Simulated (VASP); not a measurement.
A run of VASP 6.6.1 is set up as follows.

The input INCAR:

```
SYSTEM = C64O
ALGO = Normal ; EDIFF = 1E-6
ENCUT = 520 ; GGA = PS
ISIF = 2 ; ISMEAR = -1
ISYM = 0 ; LASPH = .TRUE.
LCHARG = .FALSE. ; LREAL = Auto
LWAVE = .FALSE. ; NBANDS = 169
NELM = 100 ; PREC = Accurate
SIGMA = 0.05
```

File KPOINTS:

```
Automatic mesh
0
Gamma
  1 1 1
  0.25 0.25 0.25
```

The input POSCAR:

```
C64O
1.0
    7.1076060000      0.0000000000      0.0000000000
    0.0000000000      7.1076060000      0.0000000000
    0.0000000000      0.0000000000      7.1076060000
C O
64 1
Direct
    0.0002370000      0.0013010000      0.9992190000
    0.9983530000      0.0002730000      0.5000960000
    0.0046510000      0.5012840000      0.0033990000
    0.9988640000      0.5009370000      0.4986230000
    0.5004820000      0.0024550000      0.0008180000
    0.4990480000      0.0007170000      0.4979640000
    0.5006100000      0.5010890000      0.9972260000
    0.4669180000      0.4691690000      0.4654780000
    0.1240940000      0.1255260000      0.1234470000
    0.1196820000      0.1213440000      0.6234560000
    0.1259730000      0.6246560000      0.1244680000
    0.1254630000      0.6261220000      0.6238090000
    0.6238430000      0.1239270000      0.1222950000
    0.6237210000      0.1275310000      0.6236600000
    0.6252830000      0.6267840000      0.1240290000
    0.6574020000      0.6592310000      0.6555880000
    0.2490030000      0.2500760000      0.9964340000
    0.2364970000      0.2384280000      0.4944520000
    0.2516780000      0.7491690000      0.9978780000
    0.2511490000      0.7486320000      0.4993660000
    0.7490500000      0.2512800000      0.9991390000
    0.7449940000      0.2540170000      0.4986050000
    0.7530420000      0.7542000000      0.0039060000
    0.7565640000      0.7584490000      0.5017070000
    0.3732890000      0.3742490000      0.1196230000
    0.3533390000      0.3569910000      0.6117160000
    0.3756180000      0.8745240000      0.1235690000
    0.3780070000      0.8767530000      0.6248000000
    0.8743690000      0.3762910000      0.1243370000
    0.8751830000      0.3813030000      0.6264440000
    0.8761080000      0.8775350000      0.1274030000
    0.8789610000      0.8805240000      0.6260690000
    0.2482140000      0.9973510000      0.2472190000
    0.2499710000      0.0004040000      0.7484460000
    0.2453480000      0.4986780000      0.2442030000
    0.2491490000      0.4983030000      0.7434360000
    0.7487070000      0.0011760000      0.2502370000
    0.7510230000      0.0051110000      0.7504910000
    0.7463280000      0.4999430000      0.2479740000
    0.7709840000      0.5130320000      0.7677820000
    0.3712770000      0.1208460000      0.3705540000
    0.3752850000      0.1256090000      0.8734600000
    0.3677520000      0.6230420000      0.3662710000
    0.3793480000      0.6261400000      0.8707230000
    0.8726570000      0.1268620000      0.3755840000
    0.8753200000      0.1283010000      0.8746620000
    0.8731850000      0.6253710000      0.3761100000
    0.8878310000      0.6303020000      0.8863320000
    0.9964880000      0.2499420000      0.2479980000
    0.9988180000      0.2514710000      0.7484690000
    0.9998040000      0.7495930000      0.2502900000
    0.0044940000      0.7531640000      0.7516060000
    0.4967390000      0.2431250000      0.2400980000
    0.4967600000      0.2496110000      0.7453700000
    0.4996010000      0.7488630000      0.2490840000
    0.5075180000      0.7660850000      0.7590330000
    0.1198270000      0.3731410000      0.3715770000
    0.1255080000      0.3762750000      0.8732660000
    0.1245200000      0.8744590000      0.3751580000
    0.1278470000      0.8767520000      0.8747980000
    0.6168080000      0.3657170000      0.3586260000
    0.6275780000      0.3793810000      0.8751580000
    0.6247260000      0.8756570000      0.3758900000
    0.6275700000      0.8846430000      0.8816270000
    0.5622220000      0.5153670000      0.6093180000
```

Potentials or basis: VASP PAW PBE potentials, release 64 (C, O).

Run with:

```console
$ cat potpaw_PBE.64/C/POTCAR potpaw_PBE.64/O/POTCAR > POTCAR
$ mpirun -np 1 vasp_std > vasp.out
```

**Question.** Estimate the pressure.

**Answer.** 13.6 GPa.

**Question.** What does it give for the largest force?

**Answer.** 0.366 eV/Å.

Stress tensor (GPa, compression positive):
```
13.68  8.56  8.55
 8.56 13.54  7.31
 8.55  7.31 13.54
```

Caveat: the PAW data sets were made with another functional, which shifts forces and pressure a little.

Timing: the PBEsol single point behind this (65 atoms in its input) took 8 min of wall time on one MPI rank of Intel Xeon Platinum 8259CL (Skylake/Cascade Lake). The host was shared with other jobs, which can slow a run.
